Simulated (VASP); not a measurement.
Calculation: vdW-DF-cx, VASP's PBE PAW potentials (set 64) (plane waves; VASP).

VASP input:

KPOINTS:
```
K-points
0
gamma
 14 14 14
```

### INCAR
```
SYSTEM = Cr
PREC = Accurate; ENCUT = 520; LREAL = .FALSE.
LASPH = .TRUE.
EDIFF = 1E-7; NELM = 100; ALGO = Normal
LMAXMIX = 4
ISMEAR = -5
GGA = CX; LUSE_VDW = .TRUE.; AGGAC = 0.0
ISIF = 2
LWAVE = .FALSE.; LCHARG = .TRUE.; LORBIT = 11
NEDOS = 601
```

POSCAR:
```
Cr
1
    2.8147929530    -0.0000000000    -0.0000000000
   -0.0000000000     2.8147929530     0.0000000000
   -0.0000000000     0.0000000000     2.8147929530
Cr
2
Direct
  0.0000000000   0.0000000000   0.0000000000
  0.5000000000   0.5000000000   0.5000000000
```

POTCAR, in this order: Cr_pv (PBE.64 set). Program: vasp_std.

Output

OSZICAR:
```
       N       E                     dE             d eps       ncg     rms          rms(c)
DAV:   1     0.233734669493E+03    0.23373E+03   -0.14373E+04  3840   0.185E+03
DAV:   2    -0.946057863324E+01   -0.24320E+03   -0.24178E+03  4096   0.500E+02
DAV:   3    -0.171395352747E+02   -0.76790E+01   -0.76447E+01  4968   0.103E+02
DAV:   4    -0.172470522175E+02   -0.10752E+00   -0.10746E+00  4640   0.120E+01
DAV:   5    -0.172496432681E+02   -0.25911E-02   -0.25848E-02  5160   0.145E+00    0.197E+01
DAV:   6    -0.138995141986E+02    0.33501E+01   -0.18905E+01  4064   0.532E+01    0.260E+00
DAV:   7    -0.138675843801E+02    0.31930E-01   -0.17807E-01  4136   0.495E+00    0.157E+00
DAV:   8    -0.138454290202E+02    0.22155E-01   -0.20752E-02  4728   0.206E+00    0.146E-01
DAV:   9    -0.138453648764E+02    0.64144E-04   -0.22216E-03  4704   0.509E-01    0.885E-02
DAV:  10    -0.138454177161E+02   -0.52840E-04   -0.31943E-04  4656   0.230E-01    0.714E-02
DAV:  11    -0.138453443975E+02    0.73319E-04   -0.35981E-04  4088   0.238E-01    0.107E-02
DAV:  12    -0.138453443299E+02    0.67575E-07   -0.32467E-06  4832   0.195E-02    0.827E-03
DAV:  13    -0.138453451569E+02   -0.82692E-06   -0.45354E-07  4160   0.897E-03    0.216E-03
DAV:  14    -0.138453454094E+02   -0.25251E-06   -0.11091E-08  2008   0.134E-03    0.883E-04
DAV:  15    -0.138453452272E+02    0.18213E-06   -0.97558E-09  1976   0.114E-03    0.399E-04
DAV:  16    -0.138453451749E+02    0.52290E-07   -0.29569E-09  1936   0.474E-04
   1 F= -.13845345E+02 E0= -.13845345E+02  d E =0.000000E+00
```

File OUTCAR:
```
------------------------ aborting loop because EDIFF is reached ----------------------------------------
  FORCE on cell =-STRESS in cart. coord.  units (eV):
  Direction    XX          YY          ZZ          XY          YZ          ZX
  --------------------------------------------------------------------------------------
  Total        0.0419238      0.0419238      0.0419238      0.0000000     -0.0000000     -0.0000000
  in kB        3.0118433      3.0118433      3.0118433      0.0000000     -0.0000000     -0.0000000
  external PRESSURE =       3.0118433 kB  Pullay stress =       0.0000000 kB
  volume of cell :       22.30
      direct lattice vectors                 reciprocal lattice vectors
     2.814792953  0.000000000  0.000000000     0.355265917  0.000000000  0.000000000
     0.000000000  2.814792953  0.000000000     0.000000000  0.355265917  0.000000000
     0.000000000  0.000000000  2.814792953     0.000000000  0.000000000  0.355265917
 POSITION                                       TOTAL-FORCE (eV/Angst)
 -----------------------------------------------------------------------------------
      0.00000      0.00000      0.00000        -0.000000     -0.000000     -0.000000
      1.40740      1.40740      1.40740         0.000000      0.000000      0.000000
 -----------------------------------------------------------------------------------
    total drift:                                0.000000      0.000000     -0.000000
  FREE ENERGIE OF THE ION-ELECTRON SYSTEM (eV)
  ---------------------------------------------------
  free  energy   TOTEN  =       -13.8453451749 eV

  energy  without entropy=      -13.8453451749  energy(sigma->0) =      -13.84534517

 total charge

# of ion       s       p       d       tot
------------------------------------------
    1        0.438   6.432   4.263  11.133
    2        0.438   6.432   4.263  11.133
--------------------------------------------------
tot          0.877  12.864   8.527  22.267
```
(Selected blocks of OUTCAR.)

For a metal the tetrahedron method with Blöchl corrections gives inexact stress and forces.

The crystal is bcc Cr in the two-atom cubic cell that could hold antiferromagnetic order, run here as non-magnetic. It was relaxed first, which changed the volume by -7 %. The run is not spin-polarised, so no magnetic state was tried.
